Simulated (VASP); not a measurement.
All values below come from PBEsol GGA, VASP's PBE PAW potentials (set 64) (plane waves; VASP 6.6.1).

Input for VASP

**POSCAR**
```
K3IO
1.0
  5.2737274204   0.0000000000   0.0000000000
  0.0000000000   5.2737274204   0.0000000000
  0.0000000000   0.0000000000   5.2737274204
K I O
3 1 1
Cartesian
  2.6368637102   0.0000000000   0.0000000000
  0.0000000000   2.6368637102   0.0000000000
  0.0000000000   0.0000000000   2.6368637102
  2.6368637102   2.6368637102   2.6368637102
  0.0000000000   0.0000000000   0.0000000000
```

**KPOINTS**
```
K-points
0
Gamma
5 5 5
0 0 0
```

**INCAR**
```
LWAVE  =  F
ALGO  =  Normal
SYSTEM  =  K3IO
ISIF  =  2
ISMEAR  =  -5   # tetrahedra, Bloechl
LMAXMIX  =  4   # l cut-off of mixed one-centre charges
EDIFF  =  1E-7
LORBIT  =  11   # lm-projected
GGA  =  PS
NELM  =  100
PREC  =  Accurate
LEFG  =  T
ENCUT  =  520   # plane-wave cut-off (eV)
LASPH  =  T   # aspherical one-centre terms
NEDOS  =  601
LCHARG  =  T
LREAL  =  F
```

POTCAR, in this order: K_sv I O (PBE.64 set). Program: vasp_std.

Unless said otherwise, spin-orbit coupling is left out, though it shifts the bands of the heavy elements here.

Q: Estimate the energy per atom (σ→0), band gap (on the k-mesh).

A: 
```
Property                           Value
------------------------  --------------
energy per atom (σ→0)     -3.332 eV/atom
band gap (on the k-mesh)         1.08 eV
```

**OSZICAR**
```
...
DAV:  10    -0.166634042226E+02   -0.69325E-02   -0.70934E-02   584   0.983E-01    0.339E-01
DAV:  11    -0.166598996967E+02    0.35045E-02   -0.30541E-02   536   0.607E-01    0.424E-02
DAV:  12    -0.166601150349E+02   -0.21534E-03   -0.18201E-03   672   0.171E-01    0.465E-02
DAV:  13    -0.166601402700E+02   -0.25235E-04   -0.53851E-04   624   0.831E-02    0.229E-02
DAV:  14    -0.166601326011E+02    0.76689E-05   -0.10300E-04   592   0.377E-02    0.648E-03
DAV:  15    -0.166601336083E+02   -0.10072E-05   -0.29523E-06   656   0.887E-03    0.173E-03
DAV:  16    -0.166601336817E+02   -0.73414E-07   -0.23543E-07   576   0.216E-03
   1 F= -.16660134E+02 E0= -.16660134E+02  d E =0.000000E+00
```

The structure comes from a computed database's K3IO entry (Pm-3m); how it stands against other phases isn't given here. It was relaxed first.
